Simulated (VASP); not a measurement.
```yaml
crystal:
  lattice:
    - [-1.65750, 1.65750, 2.52450]
    - [1.65750, -1.65750, 2.52450]
    - [1.65750, 1.65750, -2.52450]
  atoms:
    - { symbol: In, position: [0.00000, 0.00000, 0.00000] }
```

The base run (VASP): PBE GGA, plane waves, VASP's PBE PAW potentials (set 64). Run with 400 eV cut-off, 14×14×14 Γ-centred mesh, first-order Methfessel-Paxton smearing of 0.10 eV, potentials In_d.

The base run took about 60 core-seconds. Costs are core time on shared hosts, one run each; read them as rough ratios.

Pressures at a finite cut-off hold a Pulay part. The runs with In_d at 400, 520 and 800 eV show how far the pressure moves with the cut-off.

```json
[
 {"setting": "ENCUT = 520, POTCAR In (PBE.64 set)", "cost over the base run": "within a factor of 2", "electronic steps": "9", "bands": "5", "pressure (GPa)": "-0.35"},
 {"setting": "base run", "cost over the base run": "reference", "electronic steps": "10", "bands": "10", "pressure (GPa)": "-0.47"},
 {"setting": "ENCUT = 520", "cost over the base run": "within a factor of 2", "electronic steps": "10", "bands": "10", "pressure (GPa)": "-0.45"},
 {"setting": "ENCUT = 800", "cost over the base run": "within a factor of 2", "electronic steps": "11", "bands": "10", "pressure (GPa)": "-0.41"}
]
```

Left out are runs that failed, have no time on record or changed the cell.

The compound is In in the bct structure. The cell was not relaxed at this level.
